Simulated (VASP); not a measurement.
# Sb in VASP: single point with HSE06

Aim: the single point of Sb with HSE06.

Everything below comes from runs of VASP 6.6.1. Logs are shortened: lines on timing, memory, paths and dates and some standing lists are left out, and cuts for length are marked.

## (1) The cell of the first run

The cell holds a slab with vacuum, 4 atoms: a = 4.066 Å, b = 4.066 Å, c = 34.700 Å, α = 90.00°, β = 90.00°, γ = 120.00°.

## (2) Single point, HSE06

File POSCAR:

```
Sb
1.0
    4.0662163272      0.0000000000      0.0000000000
   -2.0331081636      3.5214466366      0.0000000000
    0.0000000000      0.0000000000     34.7000000000
Sb
4
Direct
    0.3333333333      0.6666666667      0.4633959200
    0.6666666667      0.3333333333      0.4167888745
    0.3333333333      0.6666666667      0.5832111255
    0.0000000000      0.0000000000      0.5361638371
```

File INCAR.step1:

```
SYSTEM = Sb
PREC = Accurate
ENCUT = 520
EDIFF = 1E-5
ISMEAR = -1
SIGMA = 0.03
LREAL = .False.
LASPH = .True.
NELM = 60
ALGO = Normal
ISIF = 2
LWAVE = .True.
LCHARG = .False.
LDIPOL = .True.
IDIPOL = 3
DIPOL = 0.5 0.5 0.500
NBANDS = 18
GGA = PE
LUSENCCL = .False.
```

File INCAR.step2:

```
SYSTEM = Sb
PREC = Accurate
ENCUT = 520
EDIFF = 1E-6
ISMEAR = -1
SIGMA = 0.03
LREAL = .False.
LASPH = .True.
NELM = 60
ALGO = Normal
ISIF = 2
LWAVE = .False.
LCHARG = .False.
LDIPOL = .True.
IDIPOL = 3
DIPOL = 0.5 0.5 0.500
GGA = PE
LHFCALC = .True.
HFSCREEN = 0.2079
PRECFOCK = Normal
NBANDS = 18
ISTART = 1
LUSENCCL = .False.
```

File KPOINTS:

```
Automatic mesh
0
Gamma
  3 3 1
  0 0 0
```

Potentials or basis: VASP PAW PBE potentials, release 64 (Sb).

On the command line:

```console
$ cat potpaw_PBE.64/Sb/POTCAR > POTCAR
$ cp INCAR.step1 INCAR
$ mpirun -np 1 vasp_std > vasp.out
$ cp INCAR.step2 INCAR
$ mpirun -np 1 vasp_std > vasp.out
```

OUTCAR:

```text
SYSTEM = Sb
   PREC = Accurate
   ENCUT = 520
   EDIFF = 1E-6
   ISMEAR = -1
   LREAL = .False.
   LASPH = .True.
   NELM = 60
   ISIF = 2
   GGA = PE
   LHFCALC = .True.
   HFSCREEN = 0.2079
   PRECFOCK = Normal
   ISTART = 1

 ion  position               nearest neighbor table
   1  0.333  0.667  0.463-   2 2.85   2 2.85   2 2.85   4 3.45   4 3.45   4 3.45
   2  0.667  0.333  0.417-   1 2.85   1 2.85   1 2.85
   3  0.333  0.667  0.583-   4 2.86   4 2.86   4 2.86
   4  0.000  0.000  0.536-   3 2.86   3 2.86   3 2.86   1 3.45   1 3.45   1 3.45

  LATTYP: Found a hexagonal cell.
 ALAT       =     4.0662163272
 C/A-ratio  =     8.5337319040

  Lattice vectors:

 A1 = (   4.0662163272,   0.0000000000,   0.0000000000)
 A2 = (  -2.0331081636,   3.5214466366,   0.0000000000)
 A3 = (   0.0000000000,   0.0000000000,  34.7000000000)

Analysis of symmetry for initial positions (statically):
=====================================================================
 Subroutine PRICEL returns:
 Original cell was already a primitive cell.

 Routine SETGRP: Setting up the symmetry group for a
 hexagonal supercell.

 Subroutine GETGRP returns: Found  6 space group operations
 (whereof  6 operations were pure point group operations)
 out of a pool of 24 trial point group operations.

The static configuration has the point symmetry C_3v.

Analysis of symmetry for dynamics (positions and initial velocities):
=====================================================================
 Subroutine PRICEL returns:
 Original cell was already a primitive cell.

 Routine SETGRP: Setting up the symmetry group for a
 hexagonal supercell.

 Subroutine GETGRP returns: Found  6 space group operations
 (whereof  6 operations were pure point group operations)
 out of a pool of 24 trial point group operations.

The dynamic configuration has the point symmetry C_3v.

 Subroutine INISYM returns: Found  6 space group operations
 (whereof  6 operations are pure point group operations),
 and found     1 'primitive' translations

----------------------------------------------------------------------------------------

                                     Primitive cell

  volume of cell :     496.8680

  direct lattice vectors                    reciprocal lattice vectors
     4.066216327  0.000000000  0.000000000     0.245928873  0.141987101 -0.000000000
    -2.033108164  3.521446637  0.000000000     0.000000000  0.283974202  0.000000000
     0.000000000  0.000000000 34.700000000     0.000000000 -0.000000000  0.028818444
[... 82 lines left out ...]
   EFERMI_NEDOS =   21; number of points for ismear=-14 and -15
   IALGO  =     38    algorithm
   IMIX   =      1    mixing-type and parameters
     AMIX     =   0.40;   BMIX     =  1.00
     AMIX_MAG =   1.60;   BMIX_MAG =  1.00
  volume/ion in A,a.u.               =     124.22       838.26
  Fermi-wavevector in a.u.,A,eV,Ry     =   0.561054  1.060238  4.282860  0.314781
  Thomas-Fermi vector in A             =   1.597188
   LORBIT       =      0    0 simple, 1 ext, 2 COOP (PROOUT), +10 PAW based schemes
   GGA     = PE    functional components
   LHFCALC =     T    Hartree Fock is set to
   PRECFOCK=normal    Normal, Fast or Accurate (Low or Medium for compatibility)
   ENCUT4O =  -1.0   cutoff for four orbital integrals eV
   NKREDX  =     1    reduce k-point grid by
   NKREDY  =     1    reduce k-point grid by
   NKREDZ  =     1    reduce k-point grid by
   AEXX    =    0.2500 exact exchange contribution
   HFSCREEN=    0.2079 screening length (either q_TF or 0.3 A-1)
   HFSCREENC=   0.2079 screening length for correlation (either q_TF or 0.3 A-1)
   ENCUTFOCK=  -1.0 apply spherical cutoff to Coloumb kernel
   IVDW    =     0    specifies the selected vdW correction
   LEPSILON=     F    determine dielectric tensor
   LRPA    =     F    only Hartree local field effects (RPA)
 non-spin polarized calculation
  energy-cutoff  :      520.00
  volume of cell :      496.87
 maximum number of plane-waves:     13401
 NGX is ok and might be reduce to    30
  NGX = 24; NGY = 24; NGZ =196

 number of electron      20.0000000 magnetization

 dipolmoment           0.000000      0.000000     -0.014319 electrons x Angstroem

 Free energy of the ion-electron system (eV)
  ---------------------------------------------------
  ext. energy  EPLUGINS =         0.00000000
  ---------------------------------------------------
  free energy    TOTEN  =       -19.52594478 eV

  energy without entropy =      -19.52594257  energy(sigma->0) =      -19.52594368

 E-fermi :  -1.3852     XC(G=0):  -2.2654

 val. band max:       -1.7236561870   @ k =   0.0000   0.0000   0.0000
 cond. band min:      -0.9928370387   @ k =   0.3333   0.0000   0.0000
 fundamental gap:      0.7308191483
 Fermi energy:        -1.3851844038

 k-point     1 :       0.0000    0.0000    0.0000
  band No.  band energies     occupation
      1     -15.4963      2.00000
      2     -14.8521      2.00000
      3     -10.4910      2.00000
      4      -8.3563      2.00000
      5      -3.8770      2.00000
      6      -2.8337      2.00000
[... 40 lines left out ...]
      5      -6.7824      2.00000
      6      -6.7115      2.00000
[... 10 lines left out ...]
     17       5.2099      0.00000
     18       5.5468      0.00000

------------------------ aborting loop because EDIFF is reached ----------------------------------------

 vacuum level on the upper side and lower side of the slab       (xc-potential included)        -0.087         0.091

  FORCE on cell =-STRESS in cart. coord.  units (eV):
  Direction    XX          YY          ZZ          XY          YZ          ZX
  --------------------------------------------------------------------------------------
  -------------------------------------------------------------------------------------
  Total        2.9737600      2.9737600     -0.8248157     -0.0000000     -0.0000000      0.0000000
  in kB        9.5890467      9.5890467     -2.6596620     -0.0000000     -0.0000000      0.0000000
  external PRESSURE =       5.5061438 kB  Pullay stress =       0.0000000 kB

 VOLUME and BASIS-vectors are now :
 -----------------------------------------------------------------------------
  energy-cutoff  :      520.00
  volume of cell :      496.87
      direct lattice vectors                 reciprocal lattice vectors
     4.066216327  0.000000000  0.000000000     0.245928873  0.141987101 -0.000000000
    -2.033108164  3.521446637  0.000000000     0.000000000  0.283974202  0.000000000
     0.000000000  0.000000000 34.700000000     0.000000000 -0.000000000  0.028818444

 POSITION                                       TOTAL-FORCE (eV/Angst)
 -----------------------------------------------------------------------------------
     -0.00000      2.34763     16.07984        -0.000000     -0.000000     -0.304768
      2.03311      1.17382     14.46257         0.000000     -0.000000      0.243983
     -0.00000      2.34763     20.23743        -0.000000      0.000000     -0.346935
      0.00000      0.00000     18.60489        -0.000000     -0.000000      0.407720
 -----------------------------------------------------------------------------------
    total drift:                               -0.000002      0.000001      0.000058

  FREE ENERGIE OF THE ION-ELECTRON SYSTEM (eV)
  ---------------------------------------------------
  free  energy   TOTEN  =       -19.5259447823 eV

  energy  without entropy=      -19.5259425678  energy(sigma->0) =      -19.52594368

 vacuum level on the upper side and lower side of the slab         2.680         2.861
```

OUTCAR.step1:

```text
SYSTEM = Sb
   PREC = Accurate
   ENCUT = 520
   EDIFF = 1E-5
   ISMEAR = -1
   LREAL = .False.
   LASPH = .True.
   NELM = 60
   ISIF = 2
[... 273 lines left out ...]
     -0.00000      2.34763     20.23743        -0.000000      0.000000      0.205724
      0.00000      0.00000     18.60489         0.000000      0.000000     -0.111292
 -----------------------------------------------------------------------------------
    total drift:                                0.000000     -0.000000      0.000010

  FREE ENERGIE OF THE ION-ELECTRON SYSTEM (eV)
  ---------------------------------------------------
  free  energy   TOTEN  =       -15.6017814796 eV

  energy  without entropy=      -15.6016506360  energy(sigma->0) =      -15.60171606

 vacuum level on the upper side and lower side of the slab         2.673         2.852
```

It took 97 s on 1 × NVIDIA H100 80GB with 1 thread of AMD EPYC 7R13 (Zen 3), shared host; peak memory 1.4 GiB.

What came out:

| Property | Result |
| --- | --- |
| Free energy | -19.5259 eV |
| Largest force | 0.408 eV/Å |
| Band gap on the k mesh | 0.73 eV, indirect (least direct gap 1.56 eV) |

Forces in eV/Å, atoms in the order of the input:
```
Sb   0.000  0.000 -0.305
Sb   0.000  0.000  0.244
Sb   0.000  0.000 -0.347
Sb   0.000  0.000  0.408
```

Levels at points of the mesh, in eV from the valence-band top:
```csv
k point,band 8,band 9,band 10,band 11,band 12,band 13
"(0.00, 0.00, 0.00)",-0.66,-0.66,0.00,1.56,2.32,2.32
```

Caveat: the k points lie up to 0.59 Å⁻¹ apart; the PAW data sets were made with another functional, which shifts forces and pressure a little; spin-orbit coupling is left out, which moves the levels of the heavy elements.
